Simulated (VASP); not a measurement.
# YHCl₂O: screened Coulomb integrals of an active space by constrained RPA

YHCl₂O, molecule in box, 5 atoms in the cell. PBE, constrained RPA for the effective Coulomb interaction; PAW potentials O_GW, Y_sv_GW, Cl_GW, H_GW (PBE set).

Room added around the molecule (Å): 8; Target states: HOMO-3 to LUMO+1; Empty bands asked for: 417; Cutoff of the response function (eV): 80.

## Input

INCAR.step1:
```
SYSTEM = YHCl2O
  ENCUT = 420
  PREC = Accurate
  ISMEAR = -1
  SIGMA = 0.02
  LASPH = .True.
  EDIFF = 1E-7
  GGA = PE
  ALGO = Normal
  NELM = 150
  LWAVE = .True.
  LCHARG = .False.
```

INCAR.step2, as INCAR.step1 but for:
```
- NELM = 150
+ NELM = 40
+ NELMIN = 12
+ NBANDS = 433
+ LOPTICS = .True.
```

INCAR.step3:
```
SYSTEM = YHCl2O
ENCUT = 420 ; PREC = Accurate
ISMEAR = -1 ; SIGMA = 0.02
LASPH = .True. ; GGA = PE
ALGO = CRPA ; NBANDS = 436
ENCUTGW = 80 ; PRECFOCK = Fast
LOCALIZED_BASIS = BLOCH ; LWAVE = .False.
LCHARG = .False. ; NCRPA_BANDS = 13 14 15 16 17 18
NTARGET_STATES = 13 14 15 16 17 18
```

KPOINTS:
```
k-points
0
Gamma
  1 1 1
```

POSCAR:
```
YHCl2O
1.0
   12.5200000000      0.0000000000      0.0000000000
    0.0000000000     12.2000000000      0.0000000000
    0.0000000000      0.0000000000      9.0800000000
O Y Cl H
1 1 2 1
Direct
    0.3768730100      0.6218114800      0.5448678400
    0.4962340200      0.5176311500      0.5150660700
    0.6805870600      0.5818278700      0.5541079300
    0.4554193300      0.3280655800      0.4406387700
    0.3194129400      0.6719344200      0.5593612300
```

Commands (each step's output is kept before the next begins):
```
cat potpaw_PBE.64/O_GW/POTCAR potpaw_PBE.64/Y_sv_GW/POTCAR potpaw_PBE.64/Cl_GW/POTCAR potpaw_PBE.64/H_GW/POTCAR > POTCAR
cp INCAR.step1 INCAR
mpirun -np 4 vasp_std > vasp.out
cp INCAR.step2 INCAR
mpirun -np 4 vasp_std > vasp.out
cp INCAR.step3 INCAR
mpirun -np 4 vasp_std > vasp.out
```

## Result

- Screened Coulomb integral, mean over all pairs of target states (eV): 5.64
- Bare Coulomb integral, mean over all pairs (eV): 6.85
- Screened exchange between different states, mean (eV): 0.29
- Bare exchange between different states, mean (eV): 0.49

Target levels:

| Band | Energy (eV) | Occupation |
|---|---|---|
| 13 | -7.05 | 1.00 |
| 14 | -7.03 | 1.00 |
| 15 | -7.02 | 1.00 |
| 16 | -6.80 | 1.00 |
| 17 | -2.63 | 0.00 |
| 18 | -1.46 | 0.00 |

Screened density-density integrals (eV):

| Band | 13 | 14 | 15 | 16 | 17 | 18 |
|---|---|---|---|---|---|---|
| 13 | 6.40 | 5.29 | 5.33 | 5.54 | 5.08 | 5.52 |
| 14 | 5.29 | 6.51 | 5.84 | 6.30 | 4.87 | 5.35 |
| 15 | 5.33 | 5.84 | 6.29 | 5.76 | 4.99 | 5.50 |
| 16 | 5.54 | 6.30 | 5.76 | 6.28 | 4.87 | 5.35 |
| 17 | 5.08 | 4.87 | 4.99 | 4.87 | 6.63 | 6.27 |
| 18 | 5.52 | 5.35 | 5.50 | 5.35 | 6.27 | 7.18 |

Screened exchange integrals (eV):

| Band | 13 | 14 | 15 | 16 | 17 | 18 |
|---|---|---|---|---|---|---|
| 13 | 6.40 | 0.17 | 0.18 | 0.54 | 0.02 | 0.06 |
| 14 | 0.17 | 6.51 | 0.27 | 2.16 | 0.02 | 0.04 |
| 15 | 0.18 | 0.27 | 6.29 | 0.27 | 0.06 | 0.22 |
| 16 | 0.54 | 2.16 | 0.27 | 6.28 | 0.01 | 0.04 |
| 17 | 0.02 | 0.02 | 0.06 | 0.01 | 6.63 | 0.32 |
| 18 | 0.06 | 0.04 | 0.22 | 0.04 | 0.32 | 7.18 |

Bare density-density integrals (eV):

| Band | 13 | 14 | 15 | 16 | 17 | 18 |
|---|---|---|---|---|---|---|
| 13 | 8.59 | 6.24 | 6.41 | 6.79 | 5.69 | 6.34 |
| 14 | 6.24 | 8.53 | 7.64 | 8.15 | 5.31 | 6.08 |
| 15 | 6.41 | 7.64 | 8.15 | 7.46 | 5.41 | 6.20 |
| 16 | 6.79 | 8.15 | 7.46 | 8.10 | 5.25 | 6.00 |
| 17 | 5.69 | 5.31 | 5.41 | 5.25 | 8.51 | 8.43 |
| 18 | 6.34 | 6.08 | 6.20 | 6.00 | 8.43 | 9.89 |

Limits: another level lies only 0.12 eV from the targets, so small changes of the settings can swap it in.

VASP 6.6.1 took 253 s on 4 cores (Intel Xeon Platinum 8259CL @ 2.50GHz (Skylake/Cascade Lake)), a shared host.
